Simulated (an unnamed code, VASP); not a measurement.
# Cross-check of Zr2NO2 between VASP and the unnamed code, part 3 of 3

Aim: how closely do two programs agree when they are given the same cell, functional and k mesh? The cell is taken from a series of runs on this material, whose earlier steps may have relaxed, scaled, displaced or heated it; both programs get it as it stands.

VASP 6.6.1 and the unnamed code.

So far: Set-up; the unnamed code: zone-centre phonons, PBEsol; VASP: zone-centre phonons, PBEsol.

### 3. VASP: zone-centre phonons, PBEsol (continued)

Level of this step: PBEsol; plane waves and PAW (N, Zr_sv, O) (VASP).

Numbers of over 12 decimals in the logs are rounded to 6 here.

OUTCAR, selected parts (step 3):

```text
ion  position               nearest neighbor table
   1  0.000  0.000  0.307-   2 2.30   3 2.30   3 2.30   2 2.30   3 2.30   2 2.30
   2  0.333  0.667  0.348-   4 2.10   4 2.10   4 2.10   1 2.30   1 2.30   1 2.30   3 3.27   3 3.27
                             3 3.27
   3  0.667  0.333  0.266-   5 2.10   5 2.10   5 2.10   1 2.30   1 2.30   1 2.30   2 3.27   2 3.27
                             2 3.27
   4  0.667  0.333  0.378-   2 2.10   2 2.10   2 2.10
   5  0.333  0.667  0.236-   3 2.10   3 2.10   3 2.10

  LATTYP: Found a hexagonal cell.
 ALAT       =     3.2292101240
 C/A-ratio  =    10.0953480102

 Subroutine GETGRP returns: Found 12 space group operations
 (whereof  6 operations were pure point group operations)

The static configuration has the point symmetry C_3v.
 The point group associated with its full space group is D_3d.

 Found     19 irreducible k-points:

   k-points           NKPTS =     19   k-points in BZ     NKDIM =     19   number of bands    NBANDS=     26

   dimension x,y,z NGX =    28 NGY =   28 NGZ =  270
   dimension x,y,z NGXF=    56 NGYF=   56 NGZF=  540

   ENCUT  =  600.0 eV  44.10 Ry    6.64 a.u.   6.45  6.45 65.11*2*pi/ulx,y,z

   NELECT =      41.0000    total number of electrons

 k-points in reciprocal lattice and weights: Automatic mesh
   0.00000000  0.00000000  0.00000000       0.007
   0.08333333 -0.00000000  0.00000000       0.042
   0.16666667 -0.00000000  0.00000000       0.042
   0.25000000  0.00000000  0.00000000       0.042
   0.33333333 -0.00000000  0.00000000       0.042
   0.41666667 -0.00000000  0.00000000       0.042
   0.50000000  0.00000000  0.00000000       0.021
   0.08333333  0.08333333  0.00000000       0.042
   0.16666667  0.08333333  0.00000000       0.083
[...]
0.33333333  0.25000000  0.00000000       0.083
   0.33333333  0.33333333  0.00000000       0.014

 average (electrostatic) potential at core
       1 -71.3957       2 -86.2274       3 -86.2274       4 -78.0771       5 -78.0771

  Total        0.1365571      0.1365571      0.0045111      0.0000000      0.0000000      0.0000000
  in kB        0.7431631      0.7431631      0.0245501      0.0000000      0.0000000      0.0000000
  external PRESSURE =       0.5036254 kB  Pullay stress =       0.0000000 kB

  energy-cutoff  :      600.00
  volume of cell :      294.40
      direct lattice vectors                 reciprocal lattice vectors
     3.229210124  0.000000000  0.000000000     0.309673252  0.178789935  0.000000000
    -1.614605062  2.796578002  0.000000000     0.000000000  0.357579871  0.000000000
     0.000000000  0.000000000 32.600000000     0.000000000  0.000000000  0.030674847

 POSITION                                       TOTAL-FORCE (eV/Angst)
 -----------------------------------------------------------------------------------
      0.00000      0.00000     10.00000         0.000000     -0.000000     -0.000000
     -0.00000      1.86439     11.34196         0.000000     -0.000000     -0.009378
      1.61461      0.93219      8.65804        -0.000000      0.000000      0.009378
      1.61461      0.93219     12.31173         0.000000     -0.000000      0.033724
     -0.00000      1.86439      7.68827        -0.000000      0.000000     -0.033724
 -----------------------------------------------------------------------------------
    total drift:                                0.000000     -0.000000      0.000016

 Eigenvectors and eigenvalues of the dynamical matrix
 ----------------------------------------------------

   1 f  =   17.762831 THz   111.607161 2PiTHz  592.504279 cm-1    73.461135 meV
             X         Y         Z           dx          dy          dz
      0.000000  0.000000 10.000000     0.000000   -0.000000    0.832164
     -0.000000  1.864385 11.341957     0.000000   -0.000000   -0.278550
      1.614605  0.932193  8.658043     0.000000   -0.000000   -0.278550
      1.614605  0.932193 12.311732    -0.000000    0.000000    0.275974
     -0.000000  1.864385  7.688268    -0.000000    0.000000    0.275974

   2 f  =   16.091617 THz   101.106613 2PiTHz  536.758573 cm-1    66.549551 meV
             X         Y         Z           dx          dy          dz
      0.000000  0.000000 10.000000     0.000000   -0.000000    0.000000
     -0.000000  1.864385 11.341957     0.000000   -0.000000   -0.309034
      1.614605  0.932193  8.658043     0.000000    0.000000    0.309034
      1.614605  0.932193 12.311732    -0.000000    0.000000    0.636001
     -0.000000  1.864385  7.688268     0.000000   -0.000000   -0.636001

   3 f  =   15.753350 THz    98.981219 2PiTHz  525.475204 cm-1    65.150593 meV
             X         Y         Z           dx          dy          dz
      0.000000  0.000000 10.000000    -0.000000   -0.000000   -0.496230
     -0.000000  1.864385 11.341957     0.000000   -0.000000   -0.151932
      1.614605  0.932193  8.658043     0.000000   -0.000000   -0.151932
      1.614605  0.932193 12.311732     0.000000    0.000000    0.594806
     -0.000000  1.864385  7.688268     0.000000    0.000000    0.594806

   4 f  =   14.392589 THz    90.431305 2PiTHz  480.085101 cm-1    59.522940 meV
             X         Y         Z           dx          dy          dz
      0.000000  0.000000 10.000000    -0.000005   -0.909205   -0.000000
     -0.000000  1.864385 11.341957     0.000000    0.057908   -0.000000
      1.614605  0.932193  8.658043     0.000000    0.057908   -0.000000
      1.614605  0.932193 12.311732     0.000002    0.288651   -0.000000
     -0.000000  1.864385  7.688268     0.000002    0.288651   -0.000000

   5 f  =   14.392589 THz    90.431305 2PiTHz  480.085101 cm-1    59.522940 meV
             X         Y         Z           dx          dy          dz
      0.000000  0.000000 10.000000     0.909205   -0.000005   -0.000000
     -0.000000  1.864385 11.341957    -0.057908    0.000000    0.000000
      1.614605  0.932193  8.658043    -0.057908    0.000000    0.000000
      1.614605  0.932193 12.311732    -0.288651    0.000002    0.000000
     -0.000000  1.864385  7.688268    -0.288651    0.000002    0.000000

   6 f  =   11.324385 THz    71.153209 2PiTHz  377.740822 cm-1    46.833872 meV
             X         Y         Z           dx          dy          dz
      0.000000  0.000000 10.000000     0.000000    0.332885    0.000000
     -0.000000  1.864385 11.341957    -0.000000   -0.315299   -0.000000
      1.614605  0.932193  8.658043    -0.000000   -0.315299   -0.000000
      1.614605  0.932193 12.311732     0.000000    0.587520    0.000000
     -0.000000  1.864385  7.688268     0.000000    0.587520   -0.000000

   7 f  =   11.324385 THz    71.153209 2PiTHz  377.740822 cm-1    46.833872 meV
             X         Y         Z           dx          dy          dz
      0.000000  0.000000 10.000000    -0.332885    0.000000   -0.000000
     -0.000000  1.864385 11.341957     0.315299   -0.000000    0.000000
      1.614605  0.932193  8.658043     0.315299   -0.000000   -0.000000
      1.614605  0.932193 12.311732    -0.587520    0.000000    0.000000
     -0.000000  1.864385  7.688268    -0.587520    0.000000    0.000000

   8 f  =    9.152880 THz    57.509239 2PiTHz  305.307204 cm-1    37.853252 meV
             X         Y         Z           dx          dy          dz
      0.000000  0.000000 10.000000    -0.000000    0.000000   -0.000000
     -0.000000  1.864385 11.341957    -0.000000    0.099465    0.000000
      1.614605  0.932193  8.658043     0.000000   -0.099465   -0.000000
      1.614605  0.932193 12.311732     0.000002   -0.700076    0.000000
     -0.000000  1.864385  7.688268    -0.000002    0.700076   -0.000000

   9 f  =    9.152880 THz    57.509239 2PiTHz  305.307204 cm-1    37.853252 meV
             X         Y         Z           dx          dy          dz
      0.000000  0.000000 10.000000    -0.000000    0.000000    0.000000
     -0.000000  1.864385 11.341957     0.099465    0.000000   -0.000000
      1.614605  0.932193  8.658043    -0.099465   -0.000000    0.000000
      1.614605  0.932193 12.311732    -0.700076   -0.000002   -0.000000
     -0.000000  1.864385  7.688268     0.700076    0.000002   -0.000000

  10 f  =    6.891304 THz    43.299339 2PiTHz  229.869154 cm-1    28.500130 meV
             X         Y         Z           dx          dy          dz
      0.000000  0.000000 10.000000    -0.000000   -0.000000    0.000000
     -0.000000  1.864385 11.341957    -0.000000   -0.000000   -0.636001
      1.614605  0.932193  8.658043    -0.000000   -0.000000    0.636001
      1.614605  0.932193 12.311732    -0.000000   -0.000000   -0.309034
     -0.000000  1.864385  7.688268     0.000000    0.000000    0.309034

  11 f  =    2.940485 THz    18.475614 2PiTHz   98.084031 cm-1    12.160864 meV
             X         Y         Z           dx          dy          dz
      0.000000  0.000000 10.000000     0.000000   -0.000000    0.000000
     -0.000000  1.864385 11.341957     0.000005    0.700076    0.000000
      1.614605  0.932193  8.658043    -0.000005   -0.700076    0.000000
      1.614605  0.932193 12.311732     0.000001    0.099465    0.000000
     -0.000000  1.864385  7.688268    -0.000001   -0.099465    0.000000

  12 f  =    2.940485 THz    18.475614 2PiTHz   98.084031 cm-1    12.160864 meV
             X         Y         Z           dx          dy          dz
      0.000000  0.000000 10.000000     0.000000    0.000000   -0.000000
     -0.000000  1.864385 11.341957     0.700076   -0.000005    0.000000
      1.614605  0.932193  8.658043    -0.700076    0.000005    0.000000
      1.614605  0.932193 12.311732     0.099465   -0.000001    0.000000
     -0.000000  1.864385  7.688268    -0.099465    0.000001    0.000000

  13 f/i=    0.000975 THz     0.006126 2PiTHz    0.032521 cm-1     0.004032 meV
             X         Y         Z           dx          dy          dz
      0.000000  0.000000 10.000000    -0.000000    0.000000   -0.247508
     -0.000000  1.864385 11.341957    -0.000000    0.000000   -0.631923
      1.614605  0.932193  8.658043    -0.000000    0.000000   -0.631923
      1.614605  0.932193 12.311732    -0.000000    0.000000   -0.264657
     -0.000000  1.864385  7.688268    -0.000000    0.000000   -0.264657

  14 f/i=    0.059197 THz     0.371947 2PiTHz    1.974606 cm-1     0.244820 meV
             X         Y         Z           dx          dy          dz
      0.000000  0.000000 10.000000     0.248796   -0.025176   -0.000000
     -0.000000  1.864385 11.341957     0.627062   -0.063454   -0.000000
      1.614605  0.932193  8.658043     0.627062   -0.063454   -0.000000
      1.614605  0.932193 12.311732     0.266037   -0.026921   -0.000000
     -0.000000  1.864385  7.688268     0.266037   -0.026921   -0.000000

  15 f/i=    0.059197 THz     0.371947 2PiTHz    1.974606 cm-1     0.244820 meV
             X         Y         Z           dx          dy          dz
      0.000000  0.000000 10.000000    -0.025176   -0.248796   -0.000000
     -0.000000  1.864385 11.341957    -0.063454   -0.627062   -0.000000
      1.614605  0.932193  8.658043    -0.063454   -0.627062   -0.000000
      1.614605  0.932193 12.311732    -0.026921   -0.266037   -0.000000
     -0.000000  1.864385  7.688268    -0.026921   -0.266037   -0.000000

 ELASTIC MODULI CONTR FROM IONIC RELAXATION (kBar)
 Direction    XX          YY          ZZ          XY          YZ          ZX
 --------------------------------------------------------------------------------
 XX        -214.4118   -111.0989   -252.9553      0.0000     69.8676     -0.0000
 YY        -111.0989   -214.4118   -252.9553     -0.0000    -69.8676      0.0000
 ZZ        -252.9553   -252.9553   -597.0537     -0.0000     -0.0000      0.0000
 XY           0.0000     -0.0000     -0.0000    -51.6564     -0.0000     77.8825
 YZ          69.8676    -69.8676     -0.0000     -0.0000   -238.8531      0.0000
 ZX          -0.0000      0.0000      0.0000     77.8825      0.0000   -295.9170
 --------------------------------------------------------------------------------
```

### 4. Comparison

Known differences besides the potentials themselves: the unnamed code cuts the interaction across the vacuum, VASP repeats the sheet without a dipole correction; the cutoff is 420 eV in the unnamed code and 600 eV in VASP; the unnamed code makes its cores anew for this functional, VASP keeps those of its PBE data sets. Total energies have different zeros and are not compared.

Compared:

```
                  quantity  unnamed  VASP  difference
optical mode 1 to 2 (cm⁻¹)    93.2   98.1     -5.01 %
     optical mode 3 (cm⁻¹)   229.5  229.9     -0.18 %
optical mode 4 to 5 (cm⁻¹)   298.7  305.3     -2.16 %
optical mode 6 to 7 (cm⁻¹)   371.4  377.7     -1.67 %
optical mode 8 to 9 (cm⁻¹)   477.5  480.1     -0.53 %
    optical mode 10 (cm⁻¹)   524.6  525.5     -0.16 %
    optical mode 11 (cm⁻¹)   535.5  536.8     -0.24 %
    optical mode 12 (cm⁻¹)   591.1  592.5     -0.24 %
```

Modes are paired by rising frequency, not by their patterns, so a pair may set unlike modes beside each other; they are those without the splitting of longitudinal modes. Where the cell holds vacuum, a pressure given here is an average over it and none of the material.

### 5. Results

| Property | Result |
| --- | --- |
| r.m.s. difference of the optical zone-centre modes, each program's sorted by frequency (zone-centre phonons, PBEsol) | 4.4 cm⁻¹ |
| difference in optical mode 1 to 2 (zone-centre phonons, PBEsol) | -5.0 % |

**Reading.** The r.m.s. difference of the optical zone-centre modes, each program's sorted by frequency is 4.4 cm⁻¹ (zone-centre phonons, PBEsol). Among the rows given in per cent, the largest difference of the zone-centre phonons, PBEsol pair is in optical mode 1 to 2, -5.0 %. How closely two codes agree says nothing of how well the functional describes the real material.

Measured cost of the runs behind these results (DFPT phonons, PBEsol, Zr2NO2, 5 atoms, k-mesh 12×12×1), on shared hosts:

| program | cutoff | hardware | wall time |
| --- | --- | --- | --- |
| VASP | 600 eV | 2 MPI ranks of AMD EPYC 9R14 (Zen 4) | not given |
| unnamed code | 420 eV | 4 threads of Arm Neoverse V2 | 1.9 min |

[Lines on the potential files, build, host, timing and source positions are cut from VASP's logs without a mark.]

[Logs are printed without paths, hosts, clocks, repeated set-up lines and the standing remarks that a program may print on its own settings, such as how far it seeks lower states.]

[Hosts, paths, dates, database ids (printed as entryN), source tags and the programs' standing remarks are cut or masked in the printed files.]

[VASP runs that did not converge can be left out without a line of their own.]
